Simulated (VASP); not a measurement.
# TiPd (Pm-3m) in VASP: electric field gradients with r2SCAN

Aim: the electric field gradients of TiPd with r2SCAN.

Program: VASP 6.6.1. These are calculated values, not measurements. Logs are shortened: lines on timing, memory, paths and dates and some standing lists are left out, and cuts for length are marked.

**1. The cell of the first run**

The structure is cubic, space group Pm-3m (No. 221). Conventional cell: a = 3.156 Å, b = 3.156 Å, c = 3.156 Å, α = 90.00°, β = 90.00°, γ = 90.00°. Within 3.6 Å of Ti (site symmetry m-3m) lie 8 Pd at 2.73 Å and 6 Ti at 3.16 Å. Pd (site symmetry m-3m) has 8 Ti at 2.73 Å and 6 Pd at 3.16 Å within 3.6 Å.

**2. Electric field gradients, r2SCAN**

File POSCAR:

```
TiPd
1.0
    3.1560728694      0.0000000000      0.0000000000
    0.0000000000      3.1560728694      0.0000000000
    0.0000000000      0.0000000000      3.1560728694
Ti Pd
1 1
Direct
    0.5000000000      0.5000000000      0.5000000000
    0.0000000000      0.0000000000      0.0000000000
```

File INCAR.step1:

```
PREC = Accurate
ENCUT = 520
ISMEAR = -1
SIGMA = 0.05
LREAL = F
LASPH = T
NELM = 100
NBANDS = 18
GGA = PE
ALGO = Normal
EDIFF = 1E-4
LWAVE = T
LCHARG = F
```

File INCAR.step2:

```
PREC = Accurate
ENCUT = 520
EDIFF = 1E-8
ISMEAR = -1
SIGMA = 0.05
LREAL = F
LASPH = T
NELM = 100
ALGO = Normal
ISIF = 2
LWAVE = F
LCHARG = F
METAGGA = R2SCAN
LMIXTAU = T
LEFG = T
NBANDS = 18
ISTART = 1
```

File KPOINTS:

```
regular mesh
0
Gamma
  13 13 13
```

Potentials or basis: VASP PAW PBE potentials, release 64 (Ti_sv, Pd).

Run with:

```sh
cat potpaw_PBE.64/Ti_sv/POTCAR potpaw_PBE.64/Pd/POTCAR > POTCAR
cp INCAR.step1 INCAR
mpirun -np 1 vasp_std > vasp.out
cp INCAR.step2 INCAR
mpirun -np 1 vasp_std > vasp.out
```

OUTCAR:

```text
PREC = Accurate
   ENCUT = 520
   EDIFF = 1E-8
   ISMEAR = -1
   LREAL = F
   LASPH = T
   NELM = 100
   ISIF = 2
   METAGGA = R2SCAN
   ISTART = 1

 ion  position               nearest neighbor table
   1  0.500  0.500  0.500-   2 2.73   2 2.73   2 2.73   2 2.73   2 2.73   2 2.73   2 2.73   2 2.73

   2  0.000  0.000  0.000-   1 2.73   1 2.73   1 2.73   1 2.73   1 2.73   1 2.73   1 2.73   1 2.73

  LATTYP: Found a simple cubic cell.
 ALAT       =     3.1560728694

  Lattice vectors:

 A1 = (   3.1560728694,   0.0000000000,   0.0000000000)
 A2 = (   0.0000000000,   3.1560728694,   0.0000000000)
 A3 = (   0.0000000000,   0.0000000000,   3.1560728694)

Analysis of symmetry for initial positions (statically):
=====================================================================
 Subroutine PRICEL returns:
 Original cell was already a primitive cell.

 Routine SETGRP: Setting up the symmetry group for a
 simple cubic supercell.

 Subroutine GETGRP returns: Found 48 space group operations
 (whereof 48 operations were pure point group operations)
 out of a pool of 48 trial point group operations.

The static configuration has the point symmetry O_h .

Analysis of symmetry for dynamics (positions and initial velocities):
=====================================================================
 Subroutine PRICEL returns:
 Original cell was already a primitive cell.

 Routine SETGRP: Setting up the symmetry group for a
 simple cubic supercell.

 Subroutine GETGRP returns: Found 48 space group operations
 (whereof 48 operations were pure point group operations)
 out of a pool of 48 trial point group operations.

The dynamic configuration has the point symmetry O_h .

 Subroutine INISYM returns: Found 48 space group operations
 (whereof 48 operations are pure point group operations),
 and found     1 'primitive' translations

----------------------------------------------------------------------------------------

                                     Primitive cell

  volume of cell :      31.4370

  direct lattice vectors                    reciprocal lattice vectors
     3.156072869  0.000000000  0.000000000     0.316849465  0.000000000  0.000000000
     0.000000000  3.156072869  0.000000000     0.000000000  0.316849465  0.000000000
     0.000000000  0.000000000  3.156072869     0.000000000  0.000000000  0.316849465

  length of vectors
     3.156072869  3.156072869  3.156072869     0.316849465  0.316849465  0.316849465

  position of ions in fractional coordinates (direct lattice)
     0.500000000  0.500000000  0.500000000
     0.000000000  0.000000000  0.000000000

  ion indices of the primitive-cell ions
   primitive index   ion index
                 1           1
                 2           2

----------------------------------------------------------------------------------------

 KPOINTS: regular mesh

Automatic generation of k-mesh.
 Grid dimensions read from file:
 generate k-points for:   13   13   13

 Generating k-lattice:

  Cartesian coordinates                     Fractional coordinates (reciprocal lattice)
     0.024373036  0.000000000  0.000000000     0.076923077  0.000000000  0.000000000
     0.000000000  0.024373036  0.000000000     0.000000000  0.076923077  0.000000000
     0.000000000  0.000000000  0.024373036     0.000000000  0.000000000  0.076923077

  Length of vectors
     0.024373036  0.024373036  0.024373036

  Shift w.r.t. Gamma in fractional coordinates (k-lattice)
     0.000000000  0.000000000  0.000000000

 Subroutine IBZKPT returns following result:
 ===========================================

 Found     84 irreducible k-points:

 Following reciprocal coordinates:
            Coordinates               Weight
  0.000000  0.000000  0.000000      1.000000
  0.076923  0.000000  0.000000      6.000000
  0.153846  0.000000  0.000000      6.000000
  0.230769  0.000000  0.000000      6.000000
  0.307692  0.000000  0.000000      6.000000
  0.384615  0.000000  0.000000      6.000000
[... 16 lines left out ...]
  0.307692  0.307692  0.000000     12.000000
  0.384615  0.307692  0.000000     24.000000
 [... further k-points ...]
   k-points           NKPTS =     84   k-points in BZ     NKDIM =     84   number of bands    NBANDS=     18
   number of dos      NEDOS =    301   number of ions     NIONS =      2
   total plane-waves  NPLWV =  13824
   dimension x,y,z NGX =    24 NGY =   24 NGZ =   24
   dimension x,y,z NGXF=    48 NGYF=   48 NGZF=   48
   ions per type =               1   1
   NGX,Y,Z   is equivalent  to a cutoff of  12.64, 12.64, 12.64 a.u.
   NGXF,Y,Z  is equivalent  to a cutoff of  25.28, 25.28, 25.28 a.u.
 SYSTEM =  unknown system
   PREC   = accura    normal or accurate (medium, high low for compatibility)
   ISTART =      1    job   : 0-new  1-cont  2-samecut
   ICHARG =      0    charge: 1-file 2-atom 10-const
   ISPIN  =      1    spin polarized calculation?
   LNONCOLLINEAR =      F non collinear calculations
   LSORBIT =      F    spin-orbit coupling
   LASPH  =      T    aspherical Exc in radial PAW
   ENCUT  =  520.0 eV  38.22 Ry    6.18 a.u.   5.87  5.87  5.87*2*pi/ulx,y,z
   NELM   =    100;   NELMIN=  2; NELMDL=  0     # of ELM steps
   EDIFF  = 0.1E-07   stopping-criterion for ELM
   LREAL  =      F    real-space projection
   EDIFFG = 0.1E-06   stopping-criterion for IOM
   NSW    =      0    number of steps for IOM
   IBRION =     -1    ionic relax: 0-MD 1-quasi-New 2-CG
   NFREE  =      0    steps in history (QN), initial steepest desc. (CG)
   ISIF   =      2    stress and relaxation
   ISYM   =      2    0-nonsym 1-usesym 2-fastsym
   POTIM  = 0.5000    time-step for ionic-motion
   TEBEG  =    0.0;   TEEND  =   0.0 temperature during run
   PSTRESS=    0.0 pullay stress
   NELECT =      22.0000    total number of electrons
   NUPDOWN=      -1.0000    fix difference up-down
   EMIN   =  10.00;   EMAX   =-10.00  energy-range for DOS
   EFERMI =   0.00;   METHOD = LEGACY
   ISMEAR =    -1;   SIGMA  =   0.05  broadening in eV -4-tet -1-fermi 0-gaus
   EFERMI_NEDOS =   21; number of points for ismear=-14 and -15
   IALGO  =     38    algorithm
   IMIX   =      4    mixing-type and parameters
     AMIX     =   0.40;   BMIX     =  1.00
     AMIX_MAG =   1.60;   BMIX_MAG =  1.00
  volume/ion in A,a.u.               =      15.72       106.07
  Fermi-wavevector in a.u.,A,eV,Ry     =   1.453456  2.746635 28.742794  2.112536
  Thomas-Fermi vector in A             =   2.570721
   LORBIT       =      0    0 simple, 1 ext, 2 COOP (PROOUT), +10 PAW based schemes
   METAGGA = R2SCAN    functional components
   LHFCALC =     F    Hartree Fock is set to
   AEXX    =    0.0000 exact exchange contribution
   IVDW    =     0    specifies the selected vdW correction
   LEPSILON=     F    determine dielectric tensor
   LRPA    =     F    only Hartree local field effects (RPA)
 non-spin polarized calculation
  energy-cutoff  :      520.00
  volume of cell :       31.44
 maximum number of plane-waves:       868
 NGX is ok and might be reduce to    24
   NGX = 11   NGY = 11   NGZ = 11

 number of electron      21.9999999 magnetization

 Free energy of the ion-electron system (eV)
  ---------------------------------------------------
  ext. energy  EPLUGINS =         0.00000000
  ---------------------------------------------------
  free energy    TOTEN  =       -36.85601750 eV

  energy without entropy =      -36.83463543  energy(sigma->0) =      -36.84532647

 E-fermi :   9.9758     XC(G=0): -13.4470

 val. band max:        9.9747681200   @ k =   0.4615   0.3077   0.2308
 cond. band min:       9.9817231296   @ k =   0.4615   0.1538   0.1538
 fundamental gap:      0.0069550096
 Fermi energy:         9.9757989819

 k-point     1 :       0.0000    0.0000    0.0000
  band No.  band energies     occupation
      1     -50.0261      2.00000
      2     -25.1282      2.00000
      3     -25.1282      2.00000
      4     -25.1282      2.00000
      5       2.1370      2.00000
      6       4.4338      2.00000
[... 10 lines left out ...]
     17      18.3905      0.00000
     18      18.3905      0.00000

 k-point     2 :       0.0769    0.0000    0.0000
  band No.  band energies     occupation
      1     -50.0251      2.00000
      2     -25.1386      2.00000
      3     -25.1277      2.00000
      4     -25.1277      2.00000
      5       2.2506      2.00000
      6       4.4763      2.00000
[... 10 lines left out ...]
     17      18.6836      0.00000
     18      18.6836      0.00000

 k-point     3 :       0.1538    0.0000    0.0000
  band No.  band energies     occupation
      1     -50.0224      2.00000
      2     -25.1671      2.00000
      3     -25.1261      2.00000
      4     -25.1261      2.00000
      5       2.5813      2.00000
      6       4.5991      2.00000
[... 10 lines left out ...]
     17      19.4779      0.00000
     18      19.4779      0.00000

 k-point     4 :       0.2308    0.0000    0.0000
  band No.  band energies     occupation
      1     -50.0187      2.00000
      2     -25.2071      2.00000
      3     -25.1238      2.00000
      4     -25.1238      2.00000
      5       3.0960      2.00000
      6       4.7871      2.00000
[... 10 lines left out ...]
     17      20.6157      0.00000
     18      20.6157      0.00000

 k-point     5 :       0.3077    0.0000    0.0000
  band No.  band energies     occupation
      1     -50.0147      2.00000
      2     -25.2493      2.00000
      3     -25.1215      2.00000
      4     -25.1215      2.00000
      5       3.7207      2.00000
      6       5.0111      2.00000
[... 10 lines left out ...]
     17      21.9703      0.00000
     18      21.9703      0.00000

 k-point     6 :       0.3846    0.0000    0.0000
  band No.  band energies     occupation
      1     -50.0114      2.00000
      2     -25.2841      2.00000
      3     -25.1195      2.00000
      4     -25.1195      2.00000
      5       4.3063      2.00000
      6       5.2229      2.00000
[... 307 lines left out ...]
 k-point    21 :       0.3846    0.2308    0.0000
  band No.  band energies     occupation
      1     -50.0051      2.00000
      2     -25.2722      2.00000
      3     -25.1905      2.00000
      4     -25.1122      2.00000
      5       4.5392      2.00000
      6       5.0700      2.00000
[... 10 lines left out ...]
     17      19.2657      0.00000
     18      22.6699      0.00000

 k-point    22 :       0.4615    0.2308    0.0000
  band No.  band energies     occupation
      1     -50.0033      2.00000
      2     -25.2907      2.00000
      3     -25.1885      2.00000
      4     -25.1108      2.00000
      5       4.7492      2.00000
      6       4.9934      2.00000
[... 10 lines left out ...]
     17      20.1424      0.00000
     18      21.6390      0.00000

 k-point    23 :       0.3077    0.3077    0.0000
  band No.  band energies     occupation
      1     -50.0046      2.00000
      2     -25.2376      2.00000
      3     -25.2292      2.00000
      4     -25.1113      2.00000
      5       4.4020      2.00000
      6       4.9813      2.00000
[... 10 lines left out ...]
     17      17.9232      0.00000
     18      22.5236      0.00000

 k-point    24 :       0.3846    0.3077    0.0000
  band No.  band energies     occupation
      1     -50.0017      2.00000
      2     -25.2658      2.00000
      3     -25.2285      2.00000
      4     -25.1083      2.00000
      5       4.5207      2.00000
      6       4.8505      2.00000
[... 10 lines left out ...]
     17      18.2506      0.00000
     18      21.3033      0.00000

 [... further k-points ...]
[... 5 lines left out ...]
  --------------------------------------------------------------------------------------
  -------------------------------------------------------------------------------------
  Total        0.1161303      0.1161303      0.1161303     -0.0000000      0.0000000      0.0000000
  in kB        5.9185488      5.9185488      5.9185488     -0.0000000      0.0000000      0.0000000
  external PRESSURE =       5.9185488 kB  Pullay stress =       0.0000000 kB

 VOLUME and BASIS-vectors are now :
 -----------------------------------------------------------------------------
  energy-cutoff  :      520.00
  volume of cell :       31.44
      direct lattice vectors                 reciprocal lattice vectors
     3.156072869  0.000000000  0.000000000     0.316849465  0.000000000  0.000000000
     0.000000000  3.156072869  0.000000000     0.000000000  0.316849465  0.000000000
     0.000000000  0.000000000  3.156072869     0.000000000  0.000000000  0.316849465

 POSITION                                       TOTAL-FORCE (eV/Angst)
 -----------------------------------------------------------------------------------
      1.57804      1.57804      1.57804         0.000000      0.000000      0.000000
      0.00000      0.00000      0.00000         0.000000      0.000000      0.000000
 -----------------------------------------------------------------------------------
    total drift:                                0.000000      0.000000     -0.000000

  FREE ENERGIE OF THE ION-ELECTRON SYSTEM (eV)
  ---------------------------------------------------
  free  energy   TOTEN  =       -36.8560175015 eV

  energy  without entropy=      -36.8346354348  energy(sigma->0) =      -36.84532647

 Electric field gradients (V/A^2)
---------------------------------------------------------------------
 ion       V_xx      V_yy      V_zz      V_xy      V_xz      V_yz
---------------------------------------------------------------------
   1       0.000     0.000     0.000     0.000    -0.000     0.000
   2       0.000     0.000    -0.000    -0.000     0.000     0.000
---------------------------------------------------------------------

 Electric field gradients after diagonalization (V/A^2)
 (convention: |V_zz| > |V_xx| > |V_yy|)
----------------------------------------------------------------------
 ion       V_xx      V_yy      V_zz     asymmetry (V_yy - V_xx)/ V_zz
----------------------------------------------------------------------
   1       0.000     0.000     0.000      -0.023
   2       0.000    -0.000     0.000      -1.502
----------------------------------------------------------------------

           NMR quadrupolar parameters

 Cq : quadrupolar parameter    Cq=e*Q*V_zz/h
 eta: asymmetry parameters     (V_yy - V_xx)/ V_zz
 Q  : nuclear electric quadrupole moment in mb (millibarn)
----------------------------------------------------------------------
 ion       Cq(MHz)       eta       Q (mb)
----------------------------------------------------------------------
   1       0.000      -0.023       1.000
   2       0.000      -1.502       1.000
----------------------------------------------------------------------
```

It took 2.2 min on 1 thread of Intel Xeon 8259CL, shared host; peak memory 0.18 GiB.

Results:

- Free energy: -36.8560 eV
- Pressure: 0.6 GPa
- Band gap on the k mesh: zero (bands 11 and 12 overlap by 2.06 eV)
- Largest electric field gradient by atom: under 0.05 V/Å² on every atom

Caveat: the PAW data sets were made with another functional, which shifts forces and pressure a little.
